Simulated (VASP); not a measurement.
Level of theory: HSE06 screened hybrid, VASP's PBE PAW potentials (set 64) (plane waves; VASP).

VASP ran on this input.

### POSCAR
```
BAs
1.0
  0.0000000000   2.4325160000   2.4325160000
  2.4325160000   0.0000000000   2.4325160000
  2.4325160000   2.4325160000   0.0000000000
B As
1 1
Cart
  1.2162580000   1.2162580000   1.2162580000
  0.0000000000   0.0000000000   0.0000000000
```

### KPOINTS
```
kpoints
0
Gamma
11 11 11
0 0 0
```

INCAR:
```
# general
SYSTEM  =BAs
PREC    =Accurate
ENCUT   =400
LREAL   =.FALSE.
LASPH   =.TRUE.
ISYM    =3

# electronic loop
EDIFF   =1E-6
NELM    =100
ALGO    =Normal
LMAXMIX =4

# smearing
ISMEAR  =0
SIGMA   =0.02

# functional
GGA     =PE
LHFCALC =.TRUE.
AEXX    =0.25
HFSCREEN=0.2
PRECFOCK=Fast

# ions
ISIF    =2

# output
LWAVE   =.FALSE.
LCHARG  =.FALSE.
```

POTCAR, in this order: B As (PBE.64 set). Program: vasp_std.

The run wrote:

OSZICAR:
```
       N       E                     dE             d eps       ncg     rms          rms(c)
DAV:   1    -0.553607970561E+03   -0.55361E+03   -0.32891E+03   896   0.695E+02
DAV:   2    -0.571468498231E+03   -0.17861E+02   -0.17402E+02  1472   0.903E+01
DAV:   3    -0.571677935960E+03   -0.20944E+00   -0.20944E+00   992   0.119E+01
DAV:   4    -0.571678263495E+03   -0.32754E-03   -0.32744E-03  1336   0.524E-01
DAV:   5    -0.138982902072E+02    0.55778E+03   -0.31635E+00   904   0.127E+01    0.611E+00
DAV:   6    -0.132990659733E+02    0.59922E+00   -0.11525E+00  1016   0.613E+00    0.369E+00
DAV:   7    -0.132590301469E+02    0.40036E-01   -0.45976E-01  1000   0.360E+00    0.203E+00
DAV:   8    -0.132567458824E+02    0.22843E-02   -0.37517E-02  1120   0.121E+00    0.109E+00
DAV:   9    -0.132511755228E+02    0.55704E-02   -0.52322E-03  1024   0.500E-01    0.631E-01
DAV:  10    -0.132499738450E+02    0.12017E-02   -0.32751E-03  1048   0.361E-01    0.384E-01
DAV:  11    -0.132498398062E+02    0.13404E-03   -0.53981E-04  1128   0.161E-01    0.240E-01
DAV:  12    -0.132498091118E+02    0.30694E-04   -0.88791E-05  1032   0.760E-02    0.143E-01
DAV:  13    -0.132498164800E+02   -0.73682E-05   -0.45068E-05  1184   0.516E-02    0.822E-02
DAV:  14    -0.132498290893E+02   -0.12609E-04   -0.15708E-05  1128   0.325E-02    0.465E-02
DAV:  15    -0.132498372046E+02   -0.81153E-05   -0.49999E-06  1200   0.201E-02    0.264E-02
DAV:  16    -0.132498417611E+02   -0.45565E-05   -0.20487E-06  1104   0.132E-02    0.152E-02
DAV:  17    -0.132498440966E+02   -0.23355E-05   -0.88512E-07   928   0.874E-03    0.881E-03
DAV:  18    -0.132498453405E+02   -0.12439E-05   -0.37541E-07   504   0.573E-03    0.520E-03
DAV:  19    -0.132498460230E+02   -0.68244E-06   -0.17808E-07   520   0.404E-03
   1 F= -.13249846E+02 E0= -.13249846E+02  d E =-.210044E-38
```

**OUTCAR**
```
------------------------ aborting loop because EDIFF is reached ----------------------------------------
  FORCE on cell =-STRESS in cart. coord.  units (eV):
  Direction    XX          YY          ZZ          XY          YZ          ZX
  --------------------------------------------------------------------------------------
  Total       -1.3856231     -1.3856231     -1.3856231     -0.0000000     -0.0000000     -0.0000000
  in kB      -77.1185016    -77.1185016    -77.1185016     -0.0000000     -0.0000000     -0.0000000
  external PRESSURE =     -77.1185016 kB  Pullay stress =       0.0000000 kB
  volume of cell :       28.79
      direct lattice vectors                 reciprocal lattice vectors
     0.000000000  2.432516000  2.432516000    -0.205548494  0.205548494  0.205548494
     2.432516000  0.000000000  2.432516000     0.205548494 -0.205548494  0.205548494
     2.432516000  2.432516000  0.000000000     0.205548494  0.205548494 -0.205548494
  FREE ENERGIE OF THE ION-ELECTRON SYSTEM (eV)
  ---------------------------------------------------
  free  energy   TOTEN  =       -13.2498460230 eV

  energy  without entropy=      -13.2498460230  energy(sigma->0) =      -13.24984602

  exchange ACFDT corr.  =         0.00000000  see jH, gK, PRB 81, 115126
```
(Selected blocks of OUTCAR.)

At this cut-off the stress carries a Pulay error, which pulls relaxed volumes low.

The structure is the zinc-blende BAs entry of a computed database with its cell scaled on purpose; the large negative pressure shows that the cell is stretched at this level. How it stands against other phases isn't given here. The cell was not relaxed at this level. The run is one of a series of settings (KPOINTS 11×11×11 Γ-centred mesh against the base run), some of them coarse on purpose.
